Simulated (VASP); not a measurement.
# CuPt6 (Pm-3m) in VASP: single point with PBE

Aim: the single point of CuPt6 with PBE.

Program: VASP 6.6.1. These are calculated values, not measurements. Logs are shortened: lines on timing, memory, paths and dates and some standing lists are left out, and cuts for length are marked.

## Step 1: The cell of the first run

It takes space group Pm-3m (No. 221, cubic). Conventional cell: a = 5.107 Å, b = 5.107 Å, c = 5.107 Å, α = 90.00°, β = 90.00°, γ = 90.00°. Around Cu (site symmetry m-3m) lie 6 Pt at 1.71 Å. Pt (site symmetry 4mm) has 1 Pt at 1.68 Å and 1 Cu at 1.71 Å as nearest neighbours.

The cell was built by a generator and needn't be a form met in nature.

## Step 2: Single point, PBE (random cell by space group and Wyckoff sites (Pm-3m, No. 221))

The input, INCAR:

```
PREC = Accurate
ENCUT = 520
EDIFF = 1E-6
ISMEAR = 0
SIGMA = 0.1
LREAL = False
LASPH = True
NELM = 100
ALGO = Normal
ISIF = 2
LWAVE = False
LCHARG = False
GGA = PE
NBANDS = 44
```

The input, KPOINTS:

```
Automatic mesh
0
Gamma
  4 4 4
```

The input, POSCAR:

```
CuPt6
1.0
    5.1072312500      0.0000000000      0.0000000000
    0.0000000000      5.1072312500      0.0000000000
    0.0000000000      0.0000000000      5.1072312500
Cu Pt
1 6
Direct
    0.5000000000      0.5000000000      0.5000000000
    0.1644585900      0.5000000000      0.5000000000
    0.8355414100      0.5000000000      0.5000000000
    0.5000000000      0.1644585900      0.5000000000
    0.5000000000      0.8355414100      0.5000000000
    0.5000000000      0.5000000000      0.1644585900
    0.5000000000      0.5000000000      0.8355414100
```

Potentials or basis: VASP PAW PBE potentials, release 64 (Cu, Pt).

Launch:

```sh
> cat potpaw_PBE.64/Cu/POTCAR potpaw_PBE.64/Pt/POTCAR > POTCAR
> mpirun -np 1 vasp_std > vasp.out
```

OUTCAR:

```text
PREC = Accurate
   ENCUT = 520
   EDIFF = 1E-6
   ISMEAR = 0
   LREAL = False
   LASPH = True
   NELM = 100
   ISIF = 2
   GGA = PE

 ion  position               nearest neighbor table
   1  0.500  0.500  0.500-   2 1.71   3 1.71   4 1.71   5 1.71   6 1.71   7 1.71
   2  0.164  0.500  0.500-   3 1.68   1 1.71   4 2.42   5 2.42   6 2.42   7 2.42   3 3.43
   3  0.836  0.500  0.500-   2 1.68   1 1.71   4 2.42   5 2.42   6 2.42   7 2.42   2 3.43
   4  0.500  0.164  0.500-   5 1.68   1 1.71   3 2.42   2 2.42   6 2.42   7 2.42   5 3.43
   5  0.500  0.836  0.500-   4 1.68   1 1.71   3 2.42   2 2.42   6 2.42   7 2.42   4 3.43
   6  0.500  0.500  0.164-   7 1.68   1 1.71   3 2.42   4 2.42   5 2.42   2 2.42   7 3.43
   7  0.500  0.500  0.836-   6 1.68   1 1.71   3 2.42   4 2.42   5 2.42   2 2.42   6 3.43

 -----------------------------------------------------------------------------
|                                                                             |
|           W    W    AA    RRRRR   N    N  II  N    N   GGGG   !!!           |
|           W    W   A  A   R    R  NN   N  II  NN   N  G    G  !!!           |
|           W    W  A    A  R    R  N N  N  II  N N  N  G       !!!           |
|           W WW W  AAAAAA  RRRRR   N  N N  II  N  N N  G  GGG   !            |
|           WW  WW  A    A  R   R   N   NN  II  N   NN  G    G                |
|           W    W  A    A  R    R  N    N  II  N    N   GGGG   !!!           |
|                                                                             |
|     The distance between some ions is very small. Please check the          |
|     nearest-neighbor list in the OUTCAR file.                               |
|     I HOPE YOU KNOW WHAT YOU ARE DOING!                                     |
|                                                                             |
 -----------------------------------------------------------------------------

  LATTYP: Found a simple cubic cell.
 ALAT       =     5.1072312500

  Lattice vectors:

 A1 = (   5.1072312500,   0.0000000000,   0.0000000000)
 A2 = (   0.0000000000,   5.1072312500,   0.0000000000)
 A3 = (   0.0000000000,   0.0000000000,   5.1072312500)

Analysis of symmetry for initial positions (statically):
=====================================================================
 Subroutine PRICEL returns:
 Original cell was already a primitive cell.

 Routine SETGRP: Setting up the symmetry group for a
 simple cubic supercell.

 Subroutine GETGRP returns: Found 48 space group operations
 (whereof 48 operations were pure point group operations)
 out of a pool of 48 trial point group operations.

The static configuration has the point symmetry O_h .

Analysis of symmetry for dynamics (positions and initial velocities):
=====================================================================
 Subroutine PRICEL returns:
 Original cell was already a primitive cell.

 Routine SETGRP: Setting up the symmetry group for a
 simple cubic supercell.

 Subroutine GETGRP returns: Found 48 space group operations
 (whereof 48 operations were pure point group operations)
 out of a pool of 48 trial point group operations.

The dynamic configuration has the point symmetry O_h .

 Subroutine INISYM returns: Found 48 space group operations
 (whereof 48 operations are pure point group operations),
 and found     1 'primitive' translations

----------------------------------------------------------------------------------------

                                     Primitive cell

  volume of cell :     133.2161

  direct lattice vectors                    reciprocal lattice vectors
     5.107231250  0.000000000  0.000000000     0.195800807  0.000000000  0.000000000
     0.000000000  5.107231250  0.000000000     0.000000000  0.195800807  0.000000000
     0.000000000  0.000000000  5.107231250     0.000000000  0.000000000  0.195800807

  length of vectors
     5.107231250  5.107231250  5.107231250     0.195800807  0.195800807  0.195800807

  position of ions in fractional coordinates (direct lattice)
     0.500000000  0.500000000  0.500000000
     0.164458590  0.500000000  0.500000000
     0.835541410  0.500000000  0.500000000
     0.500000000  0.164458590  0.500000000
     0.500000000  0.835541410  0.500000000
     0.500000000  0.500000000  0.164458590
     0.500000000  0.500000000  0.835541410

  ion indices of the primitive-cell ions
   primitive index   ion index
                 1           1
                 2           2
                 3           3
                 4           4
                 5           5
                 6           6
                 7           7

----------------------------------------------------------------------------------------

 KPOINTS: Automatic mesh

Automatic generation of k-mesh.
 Grid dimensions read from file:
 generate k-points for:    4    4    4

 Generating k-lattice:

  Cartesian coordinates                     Fractional coordinates (reciprocal lattice)
     0.048950202  0.000000000  0.000000000     0.250000000  0.000000000  0.000000000
     0.000000000  0.048950202  0.000000000     0.000000000  0.250000000  0.000000000
     0.000000000  0.000000000  0.048950202     0.000000000  0.000000000  0.250000000

  Length of vectors
     0.048950202  0.048950202  0.048950202

  Shift w.r.t. Gamma in fractional coordinates (k-lattice)
     0.000000000  0.000000000  0.000000000

 Subroutine IBZKPT returns following result:
 ===========================================

 Found     10 irreducible k-points:

 Following reciprocal coordinates:
            Coordinates               Weight
  0.000000  0.000000  0.000000      1.000000
  0.250000  0.000000  0.000000      6.000000
  0.500000  0.000000  0.000000      3.000000
  0.250000  0.250000  0.000000     12.000000
  0.500000  0.250000  0.000000     12.000000
  0.500000  0.500000  0.000000      3.000000
  0.250000  0.250000  0.250000      8.000000
  0.500000  0.250000  0.250000     12.000000
  0.500000  0.500000  0.250000      6.000000
  0.500000  0.500000  0.500000      1.000000
   k-points           NKPTS =     10   k-points in BZ     NKDIM =     10   number of bands    NBANDS=     44
   number of dos      NEDOS =    301   number of ions     NIONS =      7
   total plane-waves  NPLWV =  64000
   dimension x,y,z NGX =    40 NGY =   40 NGZ =   40
   dimension x,y,z NGXF=    80 NGYF=   80 NGZF=   80
   ions per type =               1   6
   NGX,Y,Z   is equivalent  to a cutoff of  13.02, 13.02, 13.02 a.u.
   NGXF,Y,Z  is equivalent  to a cutoff of  26.04, 26.04, 26.04 a.u.
 SYSTEM =  unknown system
   PREC   = accura    normal or accurate (medium, high low for compatibility)
   ISTART =      0    job   : 0-new  1-cont  2-samecut
   ICHARG =      2    charge: 1-file 2-atom 10-const
   ISPIN  =      1    spin polarized calculation?
   LNONCOLLINEAR =      F non collinear calculations
   LSORBIT =      F    spin-orbit coupling
   LASPH  =      T    aspherical Exc in radial PAW
   ENCUT  =  520.0 eV  38.22 Ry    6.18 a.u.   9.50  9.50  9.50*2*pi/ulx,y,z
   NELM   =    100;   NELMIN=  2; NELMDL= -5     # of ELM steps
   EDIFF  = 0.1E-05   stopping-criterion for ELM
   LREAL  =      F    real-space projection
   EDIFFG = 0.1E-04   stopping-criterion for IOM
   NSW    =      0    number of steps for IOM
   IBRION =     -1    ionic relax: 0-MD 1-quasi-New 2-CG
   NFREE  =      0    steps in history (QN), initial steepest desc. (CG)
   ISIF   =      2    stress and relaxation
   ISYM   =      2    0-nonsym 1-usesym 2-fastsym
   POTIM  = 0.5000    time-step for ionic-motion
   TEBEG  =    0.0;   TEEND  =   0.0 temperature during run
   PSTRESS=    0.0 pullay stress
   NELECT =      71.0000    total number of electrons
   NUPDOWN=      -1.0000    fix difference up-down
   EMIN   =  10.00;   EMAX   =-10.00  energy-range for DOS
   EFERMI =   0.00;   METHOD = LEGACY
   ISMEAR =     0;   SIGMA  =   0.10  broadening in eV -4-tet -1-fermi 0-gaus
   EFERMI_NEDOS =   21; number of points for ismear=-14 and -15
   IALGO  =     38    algorithm
   IMIX   =      4    mixing-type and parameters
     AMIX     =   0.40;   BMIX     =  1.00
     AMIX_MAG =   1.60;   BMIX_MAG =  1.00
  volume/ion in A,a.u.               =      19.03       128.43
  Fermi-wavevector in a.u.,A,eV,Ry     =   1.327319  2.508270 23.970427  1.761777
  Thomas-Fermi vector in A             =   2.456641
   LORBIT       =      0    0 simple, 1 ext, 2 COOP (PROOUT), +10 PAW based schemes
   GGA     = PE    functional components
   LHFCALC =     F    Hartree Fock is set to
   AEXX    =    0.0000 exact exchange contribution
   IVDW    =     0    specifies the selected vdW correction
   LEPSILON=     F    determine dielectric tensor
   LRPA    =     F    only Hartree local field effects (RPA)
 non-spin polarized calculation
 Gauss-broadening in eV      SIGMA  =   0.10
  energy-cutoff  :      520.00
  volume of cell :      133.22
 maximum number of plane-waves:      3695
 NGX is ok and might be reduce to    40
   NGX = 19   NGY = 19   NGZ = 19

 number of electron      70.9999958 magnetization

 Free energy of the ion-electron system (eV)
  ---------------------------------------------------
  ext. energy  EPLUGINS =         0.00000000
  ---------------------------------------------------
  free energy    TOTEN  =        58.45762650 eV

  energy without entropy =       58.49144663  energy(sigma->0) =       58.47453657

 E-fermi :   8.4401     XC(G=0): -10.3464

 val. band max:        8.4185580389   @ k =   0.5000   0.5000   0.0000
 cond. band min:       8.6094466840   @ k =   0.5000   0.5000   0.5000
 fundamental gap:      0.1908886451
 Fermi energy:         8.4401035842

 k-point     1 :       0.0000    0.0000    0.0000
  band No.  band energies     occupation
      1      -7.1279      2.00000
      2      -7.0222      2.00000
      3      -7.0222      2.00000
      4      -5.4374      2.00000
      5      -5.4374      2.00000
      6      -5.4374      2.00000
[... 36 lines left out ...]
     43      16.0260      0.00000
     44      16.0260      0.00000
[... 382 lines left out ...]
      4      -4.0009      2.00000
      5      -4.0009      2.00000
      6      -3.6588      2.00000
[... 36 lines left out ...]
     43      13.0312      0.00000
     44      18.9355      0.00000

------------------------ aborting loop because EDIFF is reached ----------------------------------------

  FORCE on cell =-STRESS in cart. coord.  units (eV):
  Direction    XX          YY          ZZ          XY          YZ          ZX
  --------------------------------------------------------------------------------------
  -------------------------------------------------------------------------------------
  Total      225.8649427    225.8649427    225.8649427     -0.0000000      0.0000000     -0.0000000
  in kB     2716.4570459   2716.4570459   2716.4570459     -0.0000000      0.0000000     -0.0000000
  external PRESSURE =    2716.4570459 kB  Pullay stress =       0.0000000 kB

 VOLUME and BASIS-vectors are now :
 -----------------------------------------------------------------------------
  energy-cutoff  :      520.00
  volume of cell :      133.22
      direct lattice vectors                 reciprocal lattice vectors
     5.107231250  0.000000000  0.000000000     0.195800807  0.000000000  0.000000000
     0.000000000  5.107231250  0.000000000     0.000000000  0.195800807  0.000000000
     0.000000000  0.000000000  5.107231250     0.000000000  0.000000000  0.195800807

 POSITION                                       TOTAL-FORCE (eV/Angst)
 -----------------------------------------------------------------------------------
      2.55362      2.55362      2.55362         0.000000     -0.000000      0.000000
      0.83993      2.55362      2.55362         0.194851     -0.000000      0.000000
      4.26730      2.55362      2.55362        -0.194851     -0.000000      0.000000
      2.55362      0.83993      2.55362        -0.000000      0.194851      0.000000
      2.55362      4.26730      2.55362         0.000000     -0.194851      0.000000
      2.55362      2.55362      0.83993        -0.000000     -0.000000      0.194851
      2.55362      2.55362      4.26730         0.000000     -0.000000     -0.194851
 -----------------------------------------------------------------------------------
    total drift:                                0.000000     -0.000000     -0.000000

  FREE ENERGIE OF THE ION-ELECTRON SYSTEM (eV)
  ---------------------------------------------------
  free  energy   TOTEN  =        58.4576265024 eV

  energy  without entropy=       58.4914466320  energy(sigma->0) =       58.47453657
```

Run time: 2.9 min. Hardware: 1 thread of Intel Xeon Platinum 8375C at 2.90GHz (Ice Lake), shared host; peak memory 0.26 GiB.

What came out:

```yaml
Free_energy: 58.4576 eV
Pressure: 271.6 GPa
Largest_force: 0.195 eV/Å
Band_gap_on_the_k_mesh: none (metal or under the smearing width)
```

Forces in eV/Å, atoms in the order of the input:
```
Cu   0.000  0.000  0.000
Pt   0.195  0.000  0.000
Pt  -0.195  0.000  0.000
Pt   0.000  0.195  0.000
Pt   0.000 -0.195  0.000
Pt   0.000  0.000  0.195
Pt   0.000  0.000 -0.195
```

Caveat: the pressure on the cell as given is tens of GPa. Spin-orbit coupling is left out, which matters for the levels of Pt.
